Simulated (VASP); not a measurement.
Level of theory: AM05 GGA, VASP's PBE PAW potentials (set 64) (plane waves; VASP). For the first row: Numerical set-up: 520 eV cut-off, 18×18×10 Γ-centred mesh, first-order Methfessel-Paxton smearing of 0.10 eV, potentials Be.

```csv
system,energy (eV/atom)
Be (hcp),-3.9609
Be atom,-0.0832
```

The atom is in a large box without symmetry, as a closed-shell singlet with no magnetic moment; no zero-point energy is added.

The cohesive energy of Be is the energy of the free atom less that of the crystal per atom: -0.0832 − (-3.9609) = 3.878 eV/atom. Measured: 3.320 eV/atom at 0 K (as given by Kittel, Introduction to Solid State Physics (2005); 0 K, 1 atm; zero-point vibration energy not added).

The crystal is elemental Be in the hcp structure.
